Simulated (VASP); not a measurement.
Crystal: Cs3Pr.

```
CELL_PARAMETERS angstrom
6.16207 0.00000 0.00000
0.00000 6.16207 0.00000
0.00000 0.00000 5.23179
ATOMIC_POSITIONS crystal
Cs 0.50000 0.00000 0.50000
Cs 0.00000 0.50000 0.50000
Cs 0.00000 0.00000 0.00000
Pr 0.50000 0.50000 0.50000
```

The cell was generated, and may not be a known phase.

* Program: VASP 6.6.1
* Task: relaxation of cell and atoms
* Functional: PBE
* Potentials or basis: VASP PAW PBE potentials, release 64 (Cs_sv, Pr_3), 4f in core
* Cutoff: 500 eV
* k mesh: 3 × 3 × 4
* Occupations: gaussian, width 0.2 eV
* Spin: no spin polarisation

At the start: pressure 3.2 GPa; volume 49.66 Å³/atom.

Q: Where does the relaxation end?

A: Over 11 steps the energy falls by 532.1 meV/atom and the volume is 75.10 Å³/atom (+51.2 %); space group P4/mmm (No. 123, to 0.1 Å) before and after.

Step by step:
```tsv
step	energy change (eV)	largest force (eV/Å)	pressure (GPa)	volume (Å³)
1	0.0000	0.0000	3.19	198.66
2	-0.7362	0.0000	1.61	228.04
3	-1.5498	0.0000	0.28	296.36
4	-1.6033	0.0000	-0.69	456.48
5	-1.7846	0.0000	-0.43	379.13
6	-1.7868	0.0000	-0.37	368.29
7	-1.9132	0.0000	-0.38	354.38
8	-2.1028	0.0000	-0.16	308.82
9	-2.1068	0.0000	-0.27	319.26
10	-2.1096	0.0000	-0.24	315.84
11	-2.1285	0.0000	-0.10	300.40
```

Final structure:
```
Cs Pr
1.0
     8.59155    0.00000    0.00000
     0.00000    8.59155    0.00000
     0.00000    0.00000    4.06961
Cs Pr
3 1
Direct
  0.50000 0.00000 0.50000
  0.00000 0.50000 0.50000
  0.00000 0.00000 0.00000
  0.50000 0.50000 0.50000
```

Caveat: the volume moved by over 15 % at a fixed basis, so the end points are rough; the highest band is partly filled, so the run has too few bands.

The PBE cell relaxation behind this (4 atoms in its input) took 7.5 min on one MPI rank of Intel Xeon Platinum 8488C (Sapphire Rapids). The command was `mpirun -np 1 vasp_std > vasp.out`. The host was shared, so the time is rough.
